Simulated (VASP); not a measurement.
# LiPt (Fm-3m) in VASP: single point with r2SCAN

Aim: the single point of LiPt with r2SCAN.

Everything below comes from runs of VASP 6.6.1. Logs are shortened: lines on timing, memory, paths and dates and some standing lists are left out, and cuts for length are marked.

### Step 1. The cell of the first run

Symmetry: Fm-3m, No. 225, cubic system. Conventional cell: a = 4.791 Å, b = 4.791 Å, c = 4.791 Å, α = 90.00°, β = 90.00°, γ = 90.00°. Li (site symmetry m-3m) has 6 Pt at 2.40 Å within 3.2 Å. Pt (site symmetry m-3m) has 6 Li at 2.40 Å within 3.2 Å.

### Step 2. Single point, r2SCAN

POSCAR reads:

```
LiPt
1.0
    0.0000000000      2.3953670000      2.3953670000
    2.3953670000      0.0000000000      2.3953670000
    2.3953670000      2.3953670000      0.0000000000
Li Pt
1 1
Direct
    0.0000000000      0.0000000000      0.0000000000
    0.5000000000      0.5000000000      0.5000000000
```

INCAR.step1 reads:

```
SYSTEM = LiPt
PREC = Accurate ; ENCUT = 830
ISMEAR = 0 ; SIGMA = 0.0823
LREAL = .FALSE. ; LASPH = .TRUE.
NELM = 120 ; NBANDS = 14
GGA = PE ; ALGO = Normal
EDIFF = 1E-5 ; LWAVE = .TRUE.
LCHARG = .FALSE. ; GGA_COMPAT = .FALSE.
```

INCAR.step2 reads:

```
SYSTEM = LiPt
PREC = Accurate ; ENCUT = 830
EDIFF = 1E-6 ; ISMEAR = 0
SIGMA = 0.0823 ; LREAL = .FALSE.
LASPH = .TRUE. ; NELM = 120
ALGO = Normal ; ISIF = 2
LWAVE = .FALSE. ; LCHARG = .FALSE.
METAGGA = R2SCAN ; LMIXTAU = .TRUE.
NBANDS = 14 ; ISTART = 1
GGA_COMPAT = .FALSE.
```

KPOINTS reads:

```
Automatic mesh
0
G
  12 12 12
  0 0 0
```

Potentials or basis: VASP PAW PBE potentials, release 64 (Li_sv, Pt).

On the command line:

```bash
> cat potpaw_PBE.64/Li_sv/POTCAR potpaw_PBE.64/Pt/POTCAR > POTCAR
> cp INCAR.step1 INCAR
> mpirun -np 1 vasp_std > vasp.out
> cp INCAR.step2 INCAR
> mpirun -np 1 vasp_std > vasp.out
```

OUTCAR:

```text
SYSTEM = LiPt
   PREC = Accurate
   ENCUT = 830
   EDIFF = 1E-6
   ISMEAR = 0
   LREAL = .FALSE.
   LASPH = .TRUE.
   NELM = 120
   ISIF = 2
   METAGGA = R2SCAN
   ISTART = 1

 ion  position               nearest neighbor table
   1  0.000  0.000  0.000-   2 2.40   2 2.40   2 2.40   2 2.40   2 2.40   2 2.40
   2  0.500  0.500  0.500-   1 2.40   1 2.40   1 2.40   1 2.40   1 2.40   1 2.40

  LATTYP: Found a face centered cubic cell.
 ALAT       =     4.7907340000

  Lattice vectors:

 A1 = (   0.0000000000,   2.3953670000,   2.3953670000)
 A2 = (   2.3953670000,   0.0000000000,   2.3953670000)
 A3 = (   2.3953670000,   2.3953670000,   0.0000000000)

Analysis of symmetry for initial positions (statically):
=====================================================================
 Subroutine PRICEL returns:
 Original cell was already a primitive cell.

 Routine SETGRP: Setting up the symmetry group for a
 face centered cubic supercell.

 Subroutine GETGRP returns: Found 48 space group operations
 (whereof 48 operations were pure point group operations)
 out of a pool of 48 trial point group operations.

The static configuration has the point symmetry O_h .

Analysis of symmetry for dynamics (positions and initial velocities):
=====================================================================
 Subroutine PRICEL returns:
 Original cell was already a primitive cell.

 Routine SETGRP: Setting up the symmetry group for a
 face centered cubic supercell.

 Subroutine GETGRP returns: Found 48 space group operations
 (whereof 48 operations were pure point group operations)
 out of a pool of 48 trial point group operations.

The dynamic configuration has the point symmetry O_h .

 Subroutine INISYM returns: Found 48 space group operations
 (whereof 48 operations are pure point group operations),
 and found     1 'primitive' translations

----------------------------------------------------------------------------------------

                                     Primitive cell

  volume of cell :      27.4882

  direct lattice vectors                    reciprocal lattice vectors
     0.000000000  2.395367000  2.395367000    -0.208736281  0.208736281  0.208736281
     2.395367000  0.000000000  2.395367000     0.208736281 -0.208736281  0.208736281
     2.395367000  2.395367000  0.000000000     0.208736281  0.208736281 -0.208736281

  length of vectors
     3.387560498  3.387560498  3.387560498     0.361541845  0.361541845  0.361541845

  position of ions in fractional coordinates (direct lattice)
     0.000000000  0.000000000  0.000000000
     0.500000000  0.500000000  0.500000000

  ion indices of the primitive-cell ions
   primitive index   ion index
                 1           1
                 2           2

----------------------------------------------------------------------------------------

 KPOINTS: Automatic mesh

Automatic generation of k-mesh.
 Grid dimensions read from file:
 generate k-points for:   12   12   12

 Generating k-lattice:

  Cartesian coordinates                     Fractional coordinates (reciprocal lattice)
    -0.017394690  0.017394690  0.017394690     0.083333333  0.000000000  0.000000000
     0.017394690 -0.017394690  0.017394690     0.000000000  0.083333333  0.000000000
     0.017394690  0.017394690 -0.017394690     0.000000000  0.000000000  0.083333333

  Length of vectors
     0.030128487  0.030128487  0.030128487

  Shift w.r.t. Gamma in fractional coordinates (k-lattice)
     0.000000000  0.000000000  0.000000000

 Subroutine IBZKPT returns following result:
 ===========================================

 Found     72 irreducible k-points:

 Following reciprocal coordinates:
            Coordinates               Weight
  0.000000  0.000000  0.000000      1.000000
  0.083333  0.000000  0.000000      8.000000
  0.166667  0.000000  0.000000      8.000000
  0.250000  0.000000  0.000000      8.000000
  0.333333  0.000000  0.000000      8.000000
  0.416667  0.000000  0.000000      8.000000
[... 16 lines left out ...]
  0.500000  0.166667  0.000000     24.000000
 -0.416667  0.166667  0.000000     24.000000
 [... further k-points ...]
   k-points           NKPTS =     72   k-points in BZ     NKDIM =     72   number of bands    NBANDS=     14
   number of dos      NEDOS =    301   number of ions     NIONS =      2
   total plane-waves  NPLWV =  32768
   dimension x,y,z NGX =    32 NGY =   32 NGZ =   32
   dimension x,y,z NGXF=    64 NGYF=   64 NGZF=   64
   ions per type =               1   1
   NGX,Y,Z   is equivalent  to a cutoff of  15.70, 15.70, 15.70 a.u.
   NGXF,Y,Z  is equivalent  to a cutoff of  31.41, 31.41, 31.41 a.u.
 SYSTEM =  LiPt
   PREC   = accura    normal or accurate (medium, high low for compatibility)
   ISTART =      1    job   : 0-new  1-cont  2-samecut
   ICHARG =      0    charge: 1-file 2-atom 10-const
   ISPIN  =      1    spin polarized calculation?
   LNONCOLLINEAR =      F non collinear calculations
   LSORBIT =      F    spin-orbit coupling
   LASPH  =      T    aspherical Exc in radial PAW
   ENCUT  =  830.0 eV  61.00 Ry    7.81 a.u.   7.96  7.96  7.96*2*pi/ulx,y,z
   NELM   =    120;   NELMIN=  2; NELMDL=  0     # of ELM steps
   EDIFF  = 0.1E-05   stopping-criterion for ELM
   LREAL  =      F    real-space projection
   EDIFFG = 0.1E-04   stopping-criterion for IOM
   NSW    =      0    number of steps for IOM
   IBRION =     -1    ionic relax: 0-MD 1-quasi-New 2-CG
   NFREE  =      0    steps in history (QN), initial steepest desc. (CG)
   ISIF   =      2    stress and relaxation
   ISYM   =      2    0-nonsym 1-usesym 2-fastsym
   POTIM  = 0.5000    time-step for ionic-motion
   TEBEG  =    0.0;   TEEND  =   0.0 temperature during run
   PSTRESS=    0.0 pullay stress
   NELECT =      13.0000    total number of electrons
   NUPDOWN=      -1.0000    fix difference up-down
   EMIN   =  10.00;   EMAX   =-10.00  energy-range for DOS
   EFERMI =   0.00;   METHOD = LEGACY
   ISMEAR =     0;   SIGMA  =   0.08  broadening in eV -4-tet -1-fermi 0-gaus
   EFERMI_NEDOS =   21; number of points for ismear=-14 and -15
   IALGO  =     38    algorithm
   IMIX   =      4    mixing-type and parameters
     AMIX     =   0.40;   BMIX     =  1.00
     AMIX_MAG =   1.60;   BMIX_MAG =  1.00
  volume/ion in A,a.u.               =      13.74        92.75
  Fermi-wavevector in a.u.,A,eV,Ry     =   1.275481  2.410309 22.134651  1.626851
  Thomas-Fermi vector in A             =   2.408191
   LORBIT       =      0    0 simple, 1 ext, 2 COOP (PROOUT), +10 PAW based schemes
   METAGGA = R2SCAN    functional components
   LHFCALC =     F    Hartree Fock is set to
   AEXX    =    0.0000 exact exchange contribution
   IVDW    =     0    specifies the selected vdW correction
   LEPSILON=     F    determine dielectric tensor
   LRPA    =     F    only Hartree local field effects (RPA)
 non-spin polarized calculation
 Gauss-broadening in eV      SIGMA  =   0.08
  energy-cutoff  :      830.00
  volume of cell :       27.49
 maximum number of plane-waves:      1524
   NGX = 15   NGY = 15   NGZ = 15

 number of electron      13.0000001 magnetization

 Free energy of the ion-electron system (eV)
  ---------------------------------------------------
  ext. energy  EPLUGINS =         0.00000000
  ---------------------------------------------------
  free energy    TOTEN  =       -53.62902384 eV

  energy without entropy =      -53.62378909  energy(sigma->0) =      -53.62640647

 E-fermi :   5.8270     XC(G=0): -11.9986

 val. band max:        5.8127273679   @ k =   0.5000   0.4167   0.0833
 cond. band min:       5.8287863890   @ k =   0.5000   0.3333   0.0833
 fundamental gap:      0.0160590211
 Fermi energy:         5.8270403339

 k-point     1 :       0.0000    0.0000    0.0000
  band No.  band energies     occupation
      1     -40.3549      2.00000
      2      -0.7979      2.00000
      3       3.4468      2.00000
      4       3.4468      2.00000
      5       3.4468      2.00000
      6       4.0545      2.00000
      7       4.0545      2.00000
      8      16.8270      0.00000
      9      16.8270      0.00000
     10      16.8270      0.00000
     11      19.2138      0.00000
     12      25.9019      0.00000
     13      25.9019      0.00000
     14      25.9019      0.00000

 k-point     2 :       0.0833    0.0000    0.0000
  band No.  band energies     occupation
      1     -40.3542      2.00000
      2      -0.6567      2.00000
      3       3.3908      2.00000
      4       3.4925      2.00000
      5       3.4925      2.00000
      6       4.0184      2.00000
      7       4.0184      2.00000
      8      16.4867      0.00000
      9      17.0039      0.00000
     10      17.0039      0.00000
     11      19.2981      0.00000
     12      24.5979      0.00000
     13      25.1427      0.00000
     14      25.1427      0.00000

 k-point     3 :       0.1667    0.0000    0.0000
  band No.  band energies     occupation
      1     -40.3521      2.00000
      2      -0.2643      2.00000
      3       3.2869      2.00000
      4       3.5238      2.00000
      5       3.5238      2.00000
      6       4.0284      2.00000
      7       4.0284      2.00000
      8      15.2918      0.00000
      9      17.4722      0.00000
     10      17.4722      0.00000
     11      19.5411      0.00000
     12      23.6825      0.00000
     13      23.7040      0.00000
     14      23.7040      0.00000

 k-point     4 :       0.2500    0.0000    0.0000
  band No.  band energies     occupation
      1     -40.3493      2.00000
      2       0.2559      2.00000
      3       3.3334      2.00000
      4       3.3797      2.00000
      5       3.3797      2.00000
      6       4.2651      2.00000
      7       4.2651      2.00000
      8      13.3111      0.00000
      9      18.0442      0.00000
     10      18.0442      0.00000
     11      19.9009      0.00000
     12      22.2750      0.00000
     13      22.2750      0.00000
     14      23.7197      0.00000

 k-point     5 :       0.3333    0.0000    0.0000
  band No.  band energies     occupation
      1     -40.3464      2.00000
      2       0.6608      2.00000
      3       3.1835      2.00000
      4       3.1835      2.00000
      5       3.8474      2.00000
      6       4.5980      2.00000
      7       4.5980      2.00000
      8      11.0172      0.00000
      9      18.3981      0.00000
     10      18.3981      0.00000
     11      20.2920      0.00000
[... 276 lines left out ...]
 k-point    22 :       0.4167    0.1667    0.0000
  band No.  band energies     occupation
      1     -40.3457      2.00000
      2       1.3215      2.00000
      3       2.9703      2.00000
      4       3.3144      2.00000
      5       3.5102      2.00000
      6       4.9472      2.00000
      7       5.2460      2.00000
      8      10.3038      0.00000
      9      15.3116      0.00000
     10      16.5454      0.00000
     11      20.5326      0.00000
     12      21.9592      0.00000
     13      23.6779      0.00000
     14      25.6342      0.00000

 k-point    23 :       0.5000    0.1667    0.0000
  band No.  band energies     occupation
      1     -40.3444      2.00000
      2       1.3862      2.00000
      3       2.9148      2.00000
      4       3.3536      2.00000
      5       3.8758      2.00000
      6       5.0270      2.00000
      7       6.3120      0.00000
      8       8.2966      0.00000
      9      15.4996      0.00000
     10      15.7694      0.00000
     11      20.8296      0.00000
     12      22.7020      0.00000
     13      23.4422      0.00000
     14      25.9604      0.00000

 k-point    24 :      -0.4167    0.1667    0.0000
  band No.  band energies     occupation
      1     -40.3441      2.00000
      2       1.3806      2.00000
      3       2.9374      2.00000
      4       3.2702      2.00000
      5       4.0989      2.00000
      6       4.8862      2.00000
      7       6.5741      0.00000
      8       8.0076      0.00000
      9      14.6947      0.00000
     10      16.6617      0.00000
     11      20.9901      0.00000
     12      22.7196      0.00000
     13      23.1538      0.00000
     14      26.2463      0.00000

 [... further k-points ...]

------------------------ aborting loop because EDIFF is reached ----------------------------------------

  FORCE on cell =-STRESS in cart. coord.  units (eV):
  Direction    XX          YY          ZZ          XY          YZ          ZX
  --------------------------------------------------------------------------------------
  -------------------------------------------------------------------------------------
  Total       -0.0805240     -0.0805240     -0.0805240     -0.0000000      0.0000000      0.0000000
  in kB       -4.6934224     -4.6934224     -4.6934224     -0.0000000      0.0000000      0.0000000
  external PRESSURE =      -4.6934224 kB  Pullay stress =       0.0000000 kB

 VOLUME and BASIS-vectors are now :
 -----------------------------------------------------------------------------
  energy-cutoff  :      830.00
  volume of cell :       27.49
      direct lattice vectors                 reciprocal lattice vectors
     0.000000000  2.395367000  2.395367000    -0.208736281  0.208736281  0.208736281
     2.395367000  0.000000000  2.395367000     0.208736281 -0.208736281  0.208736281
     2.395367000  2.395367000  0.000000000     0.208736281  0.208736281 -0.208736281

 POSITION                                       TOTAL-FORCE (eV/Angst)
 -----------------------------------------------------------------------------------
      0.00000      0.00000      0.00000         0.000000      0.000000      0.000000
      2.39537      2.39537      2.39537        -0.000000     -0.000000     -0.000000
 -----------------------------------------------------------------------------------
    total drift:                               -0.000000     -0.000000      0.000000

  FREE ENERGIE OF THE ION-ELECTRON SYSTEM (eV)
  ---------------------------------------------------
  free  energy   TOTEN  =       -53.6290238381 eV

  energy  without entropy=      -53.6237890938  energy(sigma->0) =      -53.62640647
```

Run time: 5.9 min. Hardware: 1 thread of Intel Xeon 8481C, shared host; peak memory 0.23 GiB.

What came out:

| Quantity | Value |
| --- | --- |
| Free energy | -53.6290 eV |
| Pressure | -0.5 GPa |
| Band gap on the k mesh | zero (an odd number of electrons rules out a gap without spin polarisation) |

Caveat: the PAW data sets were made with another functional, which shifts forces and pressure a little; spin-orbit coupling is left out, which moves the levels of the heavy elements.
